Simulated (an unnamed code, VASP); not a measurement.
## One calculation of NaBi2H2, two programs

```
CELL_PARAMETERS angstrom
4.85146 0.00000 0.00000
-2.42573 4.20149 0.00000
0.00000 0.00000 4.87352
ATOMIC_POSITIONS crystal
Na 0.00000 0.00000 0.00000
Bi 0.33333 0.66667 0.00000
Bi 0.66667 0.33333 0.00000
H 0.33333 0.66667 0.50000
H 0.66667 0.33333 0.50000
```

Alike in both runs: task relaxation of cell and atoms; functional PBE; k mesh 6 × 6 × 4; occupations gaussian, width 0.1 eV; no spin polarisation.

```csv
,VASP,unnamed code
version,VASP 6.6.1,unnamed code
potentials or method,"VASP PAW PBE potentials, release 64 (Na_pv, Bi_d, H)","scalar-relativistic, plane waves, PAW"
plane-wave cutoff (eV),600,420
valence electrons in the cell,39,41
```

VASP gave:

- gap on the k mesh at the Fermi level, each at its own relaxed structure (eV): none
- relaxed volume (Å³/atom): 25.16
- relaxed cell length with the largest relative difference (Å): 5.745
- energy change over the relaxation (meV/atom): -670

Task: Estimate the unnamed code's values.

Result: gap on the k mesh at the Fermi level, each at its own relaxed structure (eV): none; relaxed volume (Å³/atom): 24.97; relaxed cell length with the largest relative difference (Å): 5.723; energy change over the relaxation (meV/atom): -673.

A gap of «none» marks a metal or a gap that the smearing closes. The two sets of potentials don't hold the same shells in valence.

Caveats: the volume moved by over 15 %; spin-orbit coupling is left out, which moves the levels of the heavy elements.

Time and hardware:

|  | VASP | unnamed code |
| --- | --- | --- |
| wall time | not given | 18 s |
| run on | 1 core | 1 thread |
| processor | Intel Xeon 6975P-C (Granite Rapids) | Intel Xeon 6975P-C (Granite Rapids) |
| launch command | `mpirun -np 1 vasp_std > vasp.out` | `dft run input.yaml --threads 1 --pin off --max-ram 2048MiB --backend cpu --events-out ev --progress --plain --runs-dir out` |

Each time is that of a single run on a host shared with other jobs, which can slow it. The unnamed code's time covers its whole relaxation, of 9 steps. The unnamed code was a development build.
